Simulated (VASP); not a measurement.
# Sn (space group I4/mmm): computed properties

Level of theory: PBEsol GGA, VASP's PBE PAW potentials (set 64) (plane waves; VASP 6.6.1).

- space group: I4/mmm (139)
- cell: a = b = 3.6204 Å, c = 3.9939 Å, α = β = γ = 90.00°
- volume per atom: 26.17 Å^3/atom
- band gap (over mesh and band path): none (metal, semimetal or under 0.01 eV)
- density: 7.53 g/cm³

```
CELL_PARAMETERS angstrom
     -1.81018     1.81018     1.99697
      1.81018    -1.81018     1.99697
      1.81018     1.81018    -1.99697
ATOMIC_POSITIONS crystal
  Sn 0.00000 0.00000 0.00000
```

Unless said otherwise, spin-orbit coupling is left out, though it shifts the bands of the heavy elements here.

The starting structure comes from a Sn entry (I4/mmm) of the Crystallography Open Database that looks faulty: its cell lengths are those of white tin with a and c swapped, so the change on relaxing says nothing about the functional's accuracy. It was relaxed first, which changed the volume by -11 % and also the shape strongly: a grew and c shrank. The cell shown is thus a hypothetical body-centred tetragonal form of tin, not the entry's structure, and neither white tin (I4₁/amd) nor grey tin (diamond structure). Symmetry was kept, so distortions that lower it aren't found.
